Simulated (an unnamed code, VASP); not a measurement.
**MgS in two plane-wave programs**

Aim: how closely do two programs agree when they are given the same cell, functional and k mesh? The cell is generated by rule, not measured, and may not be a known phase. The structure shown is the end of the unnamed-code relaxation below.

Calculated with the unnamed code; plane waves, with VASP 6.6.1 beside it; LDA.

The structure was built from a prototype and need not be the compound's stable phase.

### 1. Starting point

The structure is tetragonal, space group I4/mmm (No. 139). The conventional cell has a = 3.833 Å, b = 3.833 Å, c = 4.990 Å, α = 90.00°, β = 90.00°, γ = 90.00°. Nearest to S lie 6 Mg at 2.50 to 2.71 Å. Nearest to Mg lie 6 S at 2.50 to 2.71 Å. Farther neighbours and most contacts between anions are not listed.

As a file:

```cif
data_structure
_symmetry_space_group_name_H-M 'P 1'
_symmetry_Int_Tables_number 1
_cell_length_a 3.8330
_cell_length_b 3.8330
_cell_length_c 4.9904
_cell_angle_alpha 90.000
_cell_angle_beta 90.000
_cell_angle_gamma 90.000
_cell_volume 73.32
loop_
_atom_site_label
_atom_site_type_symbol
_atom_site_fract_x
_atom_site_fract_y
_atom_site_fract_z
_atom_site_occupancy
S1 S 0.00000 0.00000 0.00000 1
S2 S 0.50000 0.50000 0.50000 1
Mg3 Mg 0.50000 0.50000 0.00000 1
Mg4 Mg 0.00000 0.00000 0.50000 1
```

### 2. The unnamed code: relaxation, LDA

The unnamed code runs on its default PAW (the set named soft_2) files.

This run makes the geometry at which the two programs are then compared.

input.yaml reads:

```yaml
crystal:
  lattice:
    - [3.833, 0.0, 0.0]
    - [0.0, 3.833, 0.0]
    - [0.0, 0.0, 5.0965235908]
  atoms:
    - { symbol: S, position: [0.0, 0.0, 0.0] }
    - { symbol: Mg, position: [0.5, 0.5, 0.0] }
    - { symbol: S, position: [0.5, 0.5, 0.5] }
    - { symbol: Mg, position: [0.0, 0.0, 0.5] }
kpoints:
  mp_grid: { grid: [6, 6, 6] }
scf:
  occupations: { method: fixed }
  max_iter: 120
hamiltonian:
  xc: lda
output: {}
relax:
  f_tol: 0.01
  max_steps: 40
  cell: { fix: [a, b, angles] }
```

Launch:

```sh
dft run input.yaml --threads 4 --pin off --max-ram 10240MiB --backend cpu --events-out ev --progress --plain --runs-dir out
```

Numbers of over 12 decimals in the logs are rounded to 6 here.

The program printed:

```text
Engine: dft, x86_64-unknown-linux-gnu
Pseudopotentials: kind: paw
Pseudopotential: S, paw, valence charge 6, recommended cutoff 420 eV (normal), S.paw
Pseudopotential: Mg, paw, valence charge 10, recommended cutoff 420 eV (normal), Mg.paw
Functional definition: SPW92
  exchange = slater_x
  correlation = pw_c
Crystal: 4 atoms, lattice volume = 74.878 Å³
Basis set: ecut = 420 eV, 1481 PW (Γ)
Bands: 20, of which v1, the nominal top of the filled ones, is band 16 counted from 1 (15 counted from 0)
Symmetry: 32 space group operations
Space group: I4/mmm (ITA 139), of the structure as read, at distance tolerance 4.2e-5 Å
k-points: 40 of 216
Non-local potential: S, projectors of the file, l = 0: 2, l = 1: 2, l = 2: 2
Non-local potential: Mg, projectors of the file, l = 0: 3, l = 1: 2, l = 2: 1
PAW form: soft (Blöchl's): semilocal exchange-correlation on the pseudo side does not see the compensation charge
PAW frozen core: S, regenerated for the run's functional, and the local potential with it (the file was generated under x = pbe(κ = 0.804, μ = 0.219515), c = pbe(β = 0.066725))
PAW frozen core: Mg, regenerated for the run's functional, and the local potential with it (the file was generated under x = pbe(κ = 0.804, μ = 0.219515), c = pbe(β = 0.066725))
PAW one-centre angular grid: S, 110 points (default); XC on 64 Gauss nodes
PAW one-centre angular grid: Mg, 110 points (default); XC on 64 Gauss nodes
Initial density: superposition of atomic densities (neutral atoms: chi_scale 0, normalization atom), corrected by the library's trained network
Initial wavefunctions: pseudopotential atomic-orbital guess
Functional: x = slater, c = lda
SCF iter   1: F=—  HF=-5548.153132 eV  |F-HF|=—  |Δ(HF+E_count)|=         —  Δρ=6.44e-3  dr2=2.05e-2  ethr=1.77e-3  ⟨swp⟩=4.9  Hψ=3325  notcnv=0  defer=77
preconditioner: auto → Resta (q_TF=auto, 2.368 Å⁻¹)  ε∞=4.1  [insulator: Δε(μ)=2.141 eV  Ē_g=9.736 eV  n_scr=18 (ndim 8)  ℏωp=17.2 eV  f_vac=0.000  ε∞_Penn≈4.1]
SCF iter   2: F=—  HF=-5548.140672 eV  |F-HF|=—  |Δ(HF+E_count)|=   1.25e-2  Δρ=3.15e-3  dr2=6.33e-3  ethr=6.41e-5  ⟨swp⟩=3.0  Hψ=1730  notcnv=0  defer=79
SCF iter   3: F=—  HF=-5548.138307 eV  |F-HF|=—  |Δ(HF+E_count)|=   2.37e-3  Δρ=6.40e-4  dr2=2.04e-4  ethr=1.98e-5  ⟨swp⟩=3.0  Hψ=1522  notcnv=0  defer=80
SCF iter   4: F=—  HF=-5548.138250 eV  |F-HF|=—  |Δ(HF+E_count)|=   5.69e-5  Δρ=1.43e-4  dr2=2.09e-5  ethr=6.36e-7  ⟨swp⟩=2.0  Hψ=1057  notcnv=0  defer=22
SCF iter   5: F=—  HF=-5548.138244 eV  |F-HF|=—  |Δ(HF+E_count)|=   5.78e-6  Δρ=2.82e-5  dr2=3.82e-7  ethr=6.54e-8  ⟨swp⟩=2.0  Hψ=1029  notcnv=0
SCF iter   6: F=-5548.138244 eV  HF=-5548.138244 eV  |F-HF|=1.97e-8  |Δ(HF+E_count)|=   3.50e-9  Δρ=5.12e-6  dr2=2.64e-8  ethr=3.13e-10  ⟨swp⟩=4.2  Hψ=2577  notcnv=0
SCF 1 converged in 6 iterations: F = -5548.138244 eV  dr2 = 2.64e-8
  greatest PAW one-centre occupation: 1.000 electrons in one spin orbital (limit 2), on the Mg atom at site 3 (counted from 0), in its partial waves of l = 0
relax step   1: F+E_penalty+E_count = -5548.13824393 eV  Δ(F+E_penalty+E_count) = +0.000e0 eV  max|allowed force component| = 4.693e-30 eV/Å  Δτ_max = 0.0000 Å  P = -6.485 GPa  Ω = 74.878 Å³  fix = [a, b, alpha, beta, gamma]  reactions: a -7.975, b -7.975 GPa  (6 SCF iters, dr2 threshold 1.00e-7 eV, accepted)
[...]
relax step   2: F+E_penalty+E_count = -5548.15251382 eV  Δ(F+E_penalty+E_count) = -1.427e-2 eV  max|allowed force component| = 2.157e-30 eV/Å  Δτ_max = 0.0000 Å  P = -5.600 GPa  Ω = 74.001 Å³  energy of the carried Pulay correction = +4.536e-5 eV  fix = [a, b, alpha, beta, gamma]  reactions: a -7.574, b -7.574 GPa  (4 SCF iters, dr2 threshold 4.00e-7 eV, accepted)
[...]
relax step   3: F+E_penalty+E_count = -5548.15610491 eV  Δ(F+E_penalty+E_count) = -3.591e-3 eV  max|allowed force component| = 1.108e-29 eV/Å  Δτ_max = 0.0000 Å  P = -4.721 GPa  Ω = 73.220 Å³  energy of the carried Pulay correction = +8.624e-5 eV  fix = [a, b, alpha, beta, gamma]  reactions: a -7.199, b -7.199 GPa  (4 SCF iters, dr2 threshold 4.00e-7 eV, accepted)
[...]
relax step   4: F+E_penalty+E_count = -5548.15616709 eV  Δ(F+E_penalty+E_count) = -6.217e-5 eV  max|allowed force component| = 5.276e-30 eV/Å  Δτ_max = 0.0000 Å  P = -4.835 GPa  Ω = 73.318 Å³  energy of the carried Pulay correction = +8.112e-5 eV  fix = [a, b, alpha, beta, gamma]  reactions: a -7.246, b -7.246 GPa  (3 SCF iters, dr2 threshold 1.38e-7 eV, accepted)
[...]
relax step   5: F+E_penalty+E_count = -5548.15609406 eV  Δ(F+E_penalty+E_count) = +7.303e-5 eV  max|allowed force component| = 1.906e-29 eV/Å  Δτ_max = 0.0000 Å  P = -4.835 GPa  Ω = 73.318 Å³  fix = [a, b, alpha, beta, gamma]  reactions: a -7.246, b -7.246 GPa  stress off target by 1.39e-2 GPa on what of the cell is left free  SCF on the basis re-selected at this cell (its energy is not comparable with the rows above)  (6 SCF iters)
basis re-selected at this cell: Δ(F+E_penalty+E_count) = +7.303e-5 eV, ΔP = -0.000 GPa vs the last step (what re-selecting the basis moved, of the pressure what is left beyond the Pulay correction that the steps carried, after the strain that the cell walked since its last selection, with what the two solves' SCF thresholds leave and, on support functions, any second-order correction that the steps lacked; it is no m [...]
SCF converged after 6 iterations
Free energy (F): -5548.156094 eV
Harris-Foulkes:  -5548.156094 eV  (|F-HF|=8.19e-12)
Internal energy: -5548.156094 eV  (E = F + TS)
E sigma→0 (E₀):  -5548.156094 eV
Fermi energy:    5.851898 eV
--- Per-component energies (eV) ---
  E_band       = -681.297606
  E_kinetic    = 369.686937
  E_local      = -3382.016829  (includes V_loc(G=0)·N_el)
  E_nonlocal   = 250.433455
  E_hartree    = 1201.878709
  E_xc         = -252.358123
  E_vxc        = -253.281133  (∫ρ·V_xc dr)
  E_paw        = -1680.908496  (= ΣΔE_a)
  E_vpaw       = -69.877438  (= ΣTr[D̂ρ^β])
  E_aug_tail   = 0.000002  (compensation charges beyond the density's cutoff)
  E_ewald      = -2055.479104
  E_core_change = 0.607354  (= ΣΔE_core)
  E_smearing   = -0.000000  (= −TS)
  E_closure    = -0.000000  (closes the sum)
  Σ components = -5548.156094   (vs F -5548.156094, Δ=0.00e0)
--- Forces (eV/Å), atoms counted from 1 ---
  atom   1  S     -0.00000000     0.00000000     0.00000000
  atom   2  Mg    -0.00000000     0.00000000     0.00000000
  atom   3  S      0.00000000    -0.00000000     0.00000000
  atom   4  Mg     0.00000000    -0.00000000     0.00000000
  max |Σ_I F_I| component: 1.21e-29 eV/Å
--- Stress (GPa, compression-positive) ---
       -7.246191       0.000000       0.000000
        0.000000      -7.246191       0.000000
        0.000000       0.000000      -0.013911
  P = ⅓ Tr σ = -4.8354 GPa (-48.354 kbar)
--- Relaxed structure (4 steps of the walk, 4 accepted, 1 SCFs on fresh bases) ---
  F+E_penalty+E_count = -5548.15609406 eV   max|allowed force component| = 1.906e-29 eV/Å   (the final SCF, on the basis selected at the relaxed cell)
  cell:  # Å, volume = 73.3178 Å³
    - [3.833, 0, 0.0]
    - [0, 3.833, 0.0]
    - [0.0, 0.0, 4.990359]
  atoms:
    - { symbol: S, position: [0, 0, 0.0] }
    - { symbol: Mg, position: [0.5, 0.5, 0.0] }
    - { symbol: S, position: [0.5, 0.5, 0.5] }
    - { symbol: Mg, position: [0, 0, 0.5] }
```

The job ended after 2.2 s (4 threads of Intel Xeon 6975P-C (Granite Rapids), shared host; peak memory 0.54 GiB).

Reading the cycles: dr2 is the Hartree energy of the density residual (eV), the measure of convergence; HF is the Harris–Foulkes estimate of the energy, which meets the free energy F at convergence.

### 3. VASP: single point, LDA

The same cell, functional (in two slightly different forms) and mesh now go to VASP, with its own data sets.

Lines of VASP's logs that name or quote its potential files are left out.

INCAR reads:

```
SYSTEM = MgS
PREC = Accurate
ENCUT = 520
EDIFF = 1E-6
ISMEAR = 0
SIGMA = 0.01
LREAL = .False.
LASPH = .True.
NELM = 100
ALGO = Normal
ISIF = 2
LWAVE = .False.
LCHARG = .False.
NBANDS = 16
```

POSCAR reads:

```
MgS
1.0
    3.8330000000      0.0000000000      0.0000000000
    0.0000000000      3.8330000000      0.0000000000
    0.0000000000      0.0000000000      4.9903585789
S Mg
2 2
Direct
    0.0000000000      0.0000000000      0.0000000000
    0.5000000000      0.5000000000      0.5000000000
    0.5000000000      0.5000000000      0.0000000000
    0.0000000000      0.0000000000      0.5000000000
```

KPOINTS reads:

```
Automatic mesh
0
Gamma
  6 6 6
  0 0 0
```

PAW data sets: S and Mg (LDA family, release 64).

Launch:

```sh
mpirun -np 1 vasp_std > vasp.out
```

The program printed:

```text
[banner, memory and clock lines left out]
POSCAR found type information on POSCAR S Mg
 POSCAR found :  2 types and       4 ions
 LDA part: xc-table for (Slater(with rela. corr.)+CA(PZ))
 , standard interpolation
 POSCAR, INCAR and KPOINTS ok, starting setup
 FFT: planning ... GRIDC
 FFT: planning ... GRID_SOFT
 FFT: planning ... GRID
 WAVECAR not read
 entering main loop
N       E                     dE             d eps       ncg     rms          rms(c)
DAV:   1     0.453789902661E+02    0.45379E+02   -0.59743E+03  1280   0.811E+02
DAV:   2    -0.158219871094E+02   -0.61201E+02   -0.55620E+02  1904   0.131E+02
DAV:   3    -0.198541259305E+02   -0.40321E+01   -0.40087E+01  1704   0.341E+01
DAV:   4    -0.198906115428E+02   -0.36486E-01   -0.36477E-01  1584   0.408E+00
DAV:   5    -0.198911477788E+02   -0.53624E-03   -0.53623E-03  1704   0.497E-01    0.606E+00
DAV:   6    -0.190763611732E+02    0.81479E+00   -0.11057E+00  1368   0.497E+00    0.444E+00
DAV:   7    -0.189763104091E+02    0.10005E+00   -0.28431E-01  1576   0.254E+00    0.286E+00
DAV:   8    -0.189662472343E+02    0.10063E-01   -0.34171E-02  1424   0.993E-01    0.145E+00
DAV:   9    -0.189641451332E+02    0.21021E-02   -0.36489E-03  1448   0.335E-01    0.310E-01
DAV:  10    -0.189641064264E+02    0.38707E-04   -0.24841E-04  1640   0.767E-02    0.103E-01
DAV:  11    -0.189641047065E+02    0.17199E-05   -0.22536E-05  1560   0.257E-02    0.326E-02
DAV:  12    -0.189641038437E+02    0.86280E-06   -0.22013E-06  1336   0.764E-03
   1 F= -.18964104E+02 E0= -.18964104E+02  d E =-.947882E-58
```

From OUTCAR (step 3):

```text
 ion  position               nearest neighbor table
   1  0.000  0.000  0.000-   4 2.50   4 2.50   3 2.71   3 2.71   3 2.71   3 2.71
   2  0.500  0.500  0.500-   3 2.50   3 2.50   4 2.71   4 2.71   4 2.71   4 2.71
   3  0.500  0.500  0.000-   2 2.50   2 2.50   1 2.71   1 2.71   1 2.71   1 2.71
   4  0.000  0.000  0.500-   1 2.50   1 2.50   2 2.71   2 2.71   2 2.71   2 2.71

   2 primitive cells build up your supercell.

   2 primitive cells build up your supercell.

----------------------------------------------------------------------------------------

  volume of cell :      36.6589

  direct lattice vectors                    reciprocal lattice vectors
    -1.916500000 -1.916500000 -2.495179289     0.000000000 -0.260892252 -0.200386402
     1.916500000  1.916500000 -2.495179289     0.260892252  0.000000000 -0.200386402
     1.916500000 -1.916500000  2.495179289     0.260892252 -0.260892252  0.000000000

 Following reciprocal coordinates:
            Coordinates               Weight
  0.000000  0.000000  0.000000      1.000000
  0.166667  0.000000  0.000000      4.000000
  0.333333  0.000000  0.000000      4.000000
  0.500000  0.000000  0.000000      2.000000
  0.166667  0.166667  0.000000      4.000000
  0.333333  0.166667  0.000000      8.000000
  0.500000  0.166667  0.000000      4.000000
  0.333333  0.333333  0.000000      4.000000
  0.500000  0.333333  0.000000      4.000000
  0.500000  0.500000  0.000000      1.000000
  0.000000  0.000000  0.166667      2.000000
[...]
13      10.8828      0.00000
     14      11.6861      0.00000
     15      12.4646      0.00000
     16      12.9082      0.00000

 k-point    13 :       0.3333    0.0000    0.1667
  band No.  band energies     occupation
      1      -8.5517      2.00000
      2      -7.7110      2.00000
      3      -0.7840      2.00000
      4       0.2290      2.00000
      5       0.8765      2.00000
      6       2.0024      2.00000
      7       2.3933      2.00000
      8       2.9224      2.00000
      9       7.3875      0.00000
     10       8.2150      0.00000
     11      10.0976      0.00000
     12      10.2782      0.00000
     13      10.4466      0.00000
     14      11.2859      0.00000
     15      11.3320      0.00000
     16      12.1040      0.00000

 k-point    14 :       0.5000    0.0000    0.1667
  band No.  band energies     occupation
      1      -8.0553      2.00000
      2      -8.0553      2.00000
      3      -0.6529      2.00000
      4      -0.6529      2.00000
      5       1.5408      2.00000
      6       1.5408      2.00000
      7       2.5087      2.00000
      8       2.5087      2.00000
      9       8.3955      0.00000
     10       8.3955      0.00000
     11       9.6099      0.00000
     12       9.6099      0.00000
     13      10.3608      0.00000
     14      10.3608      0.00000
     15      12.1868      0.00000
     16      12.1868      0.00000

 k-point    15 :       0.1667    0.1667    0.1667
  band No.  band energies     occupation
      1      -8.8140      2.00000
      2      -7.6022      2.00000
      3      -0.5021      2.00000
      4       0.7036      2.00000
      5       1.1891      2.00000
      6       1.4631      2.00000
      7       2.7232      2.00000
      8       2.8160      2.00000
      9       7.2534      0.00000
     10       8.2416      0.00000
     11       9.1565      0.00000
     12       9.8848      0.00000
     13      10.2917      0.00000
     14      11.0736      0.00000
     15      12.2701      0.00000
     16      12.3793      0.00000

 [... further k-points ...]

------------------------ aborting loop because EDIFF is reached ----------------------------------------

  FORCE on cell =-STRESS in cart. coord.  units (eV):
  Direction    XX          YY          ZZ          XY          YZ          ZX
  --------------------------------------------------------------------------------------
  augment   -33.50907   -33.50907   -33.55988    -0.00000     0.00000     0.00000
  -------------------------------------------------------------------------------------
  Total       -3.5584003     -3.5584003     -0.2545774      0.0000000      0.0000000      0.0000000
  in kB      -77.7599543    -77.7599543     -5.5631528      0.0000000      0.0000000      0.0000000
  external PRESSURE =     -53.6943538 kB  Pullay stress =       0.0000000 kB

 VOLUME and BASIS-vectors are now :
 -----------------------------------------------------------------------------
  energy-cutoff  :      520.00
  volume of cell :       73.32
      direct lattice vectors                 reciprocal lattice vectors
     3.833000000  0.000000000  0.000000000     0.260892252  0.000000000  0.000000000
     0.000000000  3.833000000  0.000000000     0.000000000  0.260892252  0.000000000
     0.000000000  0.000000000  4.990358579     0.000000000  0.000000000  0.200386402

 POSITION                                       TOTAL-FORCE (eV/Angst)
 -----------------------------------------------------------------------------------
      0.00000      0.00000      0.00000         0.000000      0.000000     -0.000000
      1.91650      1.91650      2.49518        -0.000000     -0.000000      0.000000
      1.91650      1.91650      0.00000         0.000000      0.000000      0.000000
      0.00000      0.00000      2.49518         0.000000      0.000000     -0.000000
 -----------------------------------------------------------------------------------
    total drift:                                0.000000     -0.000000     -0.000000

  FREE ENERGIE OF THE ION-ELECTRON SYSTEM (eV)
  ---------------------------------------------------
  free  energy   TOTEN  =       -18.9641038437 eV

  energy  without entropy=      -18.9641038437  energy(sigma->0) =      -18.96410384

[... 9 further parts left out ...]
```

The run ends at a pressure of -5.37 GPa.

### 4. Differences

Known differences besides the potentials themselves: the two LDA forms differ slightly; fixed occupations in the unnamed code, narrow Gaussian smearing in VASP; the data sets hold 32 valence electrons in the unnamed code (on its default PAW (the set named soft_2) files) and 16 in VASP; the cutoff is 420 eV in the unnamed code and 520 eV in VASP; VASP's log shows a relativistic correction to its local exchange, the unnamed code's none; the unnamed code's pressure holds a Pulay correction, VASP's none. Total energies have different zeros and are not compared.

The two programs side by side:

| quantity | unnamed code | VASP | difference |
| --- | --- | --- | --- |
| pressure (GPa) | -4.84 | -5.37 | +0.53 |
| gap on the k mesh (eV) | 2.179 | 2.174 | +0.005 |

A gap on the mesh is an upper bound, since the band edges may lie between its points.

### 5. Outcome

```json
{
  "difference in gap on the k mesh (single point, LDA)": "0.0045 eV",
  "difference in pressure (single point, LDA)": "0.53 GPa"
}
```

In words: The difference in pressure is 0.53 GPa (single point, LDA), within the 1 GPa picked in this series as the mark of a large difference. The data sets hold unlike numbers of valence electrons (32 in the unnamed code and 16 in VASP), so part of the differences may come from the potentials. 1 further pair of this series is not shown here. How closely two codes agree says nothing of how well the functional describes the real material.

[Lines on the potential files, build, host, timing and source positions are cut from VASP's logs without a mark.]

[Logs are printed without paths, hosts, clocks, repeated set-up lines and the standing remarks that a program may print on its own settings, such as how far it seeks lower states.]

[Hosts, paths, dates, database ids (printed as entryN), source tags and the programs' standing remarks are cut or masked in the printed files.]

[VASP runs that did not converge can be left out without a line of their own.]
